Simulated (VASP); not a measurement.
Data:

```yaml
crystal:
  lattice:
    - [0.00000, 2.17160, 2.17160]
    - [2.17160, 0.00000, 2.17160]
    - [2.17160, 2.17160, 0.00000]
  atoms:
    - { symbol: Nb, position: [0.00000, 0.00000, 0.00000] }
    - { symbol: N, position: [0.50000, 0.50000, 0.50000] }
```

The numbers are results of PBE GGA with D4 dispersion, VASP's PBE PAW potentials (set 64) (plane waves; VASP), not measurements. Run with 520 eV cut-off, 14×14×14 Γ-centred mesh, first-order Methfessel-Paxton smearing of 0.10 eV, potentials Nb_sv N.

Give the stress tensor in GPa (positive for a compressed cell).

```
10.59   0.00   0.00
 0.00  10.59   0.00
 0.00   0.00  10.59
```
The pressure is its mean diagonal, 10.59 GPa.

The compound is NbN in the rock salt structure, the cubic δ form, which competes with hexagonal ones. This cell is one point of a volume scan, at 0.97 of the reference volume. VASP warned that the highest band is occupied, so more bands are needed.
